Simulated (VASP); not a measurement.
Computed with PBEsol GGA, VASP's PBE PAW potentials (set 64) (plane waves; VASP). For the alloy's cell: Run with 400 eV cut-off, 8×8×2 Γ-centred mesh, tetrahedra with Blöchl corrections, potentials Zn Se S.

```tsv
end member	E (eV/atom)	V (Å³/atom)	gap (eV)
ZnS (zinc blende)	-3.7936	19.20	2.09
ZnSe (zinc blende)	-3.3859	22.36	1.24
```

An ordered cell with a fraction 0.25 of the second end member relaxes to

```
CELL_PARAMETERS angstrom
      0.00000     2.71270     2.71270
      2.71270     0.00000     2.71270
     10.85401    10.85401    -0.00322
ATOMIC_POSITIONS crystal
  Zn 0.01175 0.01175 0.99119
  Zn 0.98890 0.98890 0.25832
  Zn 0.99651 0.99651 0.50262
  Zn 0.00330 0.00330 0.74752
  Se 0.24800 0.24800 0.06400
  S  0.24362 0.24362 0.31728
  S  0.25050 0.25050 0.56213
  S  0.25741 0.25741 0.80694
```

Task: Estimate the mixing energy, the deviation from a linear volume and the gap.

Result: Its energy is -3.6821 eV/atom, so the mixing energy is 10 meV/atom. The volume of 19.97 Å³/atom lies -0.1 % from the linear mean. The gap is 1.53 eV against a linear mean of 1.88 eV, a bowing parameter of 1.9 eV for this ordering.
